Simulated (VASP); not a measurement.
All values below come from LDA (Ceperley-Alder, Perdew-Zunger), VASP's LDA PAW potentials (set 64) (plane waves; VASP).

VASP ran on this input.

POSCAR:
```
Pt3Ti
1
    3.8550657740     0.0000000000     0.0000000000
   -0.0000000000     3.8550657740     0.0000000000
   -0.0000000000    -0.0000000000     3.8550657740
Ti Pt
1 3
Direct
  0.0000000000   0.0000000000   0.0000000000
  0.0000000000   0.5000000000   0.5000000000
  0.5000000000   0.0000000000   0.5000000000
  0.5000000000   0.5000000000   0.0000000000
```

### INCAR
```
SYSTEM = Pt3Ti
PREC = Accurate; ENCUT = 500; LREAL = .FALSE.
LASPH = .TRUE.
EDIFF = 1E-6; NELM = 100; ALGO = Normal
LMAXMIX = 6
ISMEAR = 1; SIGMA = 0.1
IBRION = 2; NSW = 40; ISIF = 3
EDIFFG = -0.02; PSTRESS = 50
LWAVE = .FALSE.; LCHARG = .FALSE.
```

KPOINTS:
```
Automatic mesh
0
Gamma
8 8 8
0 0 0
```

POTCAR, in this order: Ti_sv Pt (LDA.64 set). Program: vasp_std.

Unless said otherwise, spin-orbit coupling is left out, though it shifts the bands of the heavy elements here.

Question: Predict the energy per atom (σ→0), pressure, band gap (on the k-mesh).

Answer: 
```
Item                                                         Value
------------------------  ----------------------------------------
energy per atom (σ→0)                               -8.652 eV/atom
band gap (on the k-mesh)  none (metal, semimetal or under 0.01 eV)
pressure                                                  4.90 GPa
```

### OSZICAR
```
...
DAV:  11    -0.346106815447E+02   -0.15771E-02   -0.56710E-03  2251   0.648E-01    0.466E-01
DAV:  12    -0.346088443946E+02    0.18372E-02   -0.11095E-02  2383   0.667E-01    0.766E-02
DAV:  13    -0.346088267191E+02    0.17675E-04   -0.20591E-04  1993   0.106E-01    0.306E-02
DAV:  14    -0.346088457129E+02   -0.18994E-04   -0.18339E-04  2479   0.101E-01    0.519E-02
DAV:  15    -0.346088228869E+02    0.22826E-04   -0.68404E-05  2459   0.586E-02    0.138E-02
DAV:  16    -0.346088210986E+02    0.17883E-05   -0.83649E-06  2434   0.184E-02    0.378E-03
DAV:  17    -0.346088210370E+02    0.61605E-07   -0.34207E-07   949   0.482E-03
   1 F= -.32820873E+02 E0= -.32820932E+02  d E =-.328209E+02
```

The compound is Pt3Ti in the L1_2 structure. It was relaxed first under an external pressure of 5 GPa.
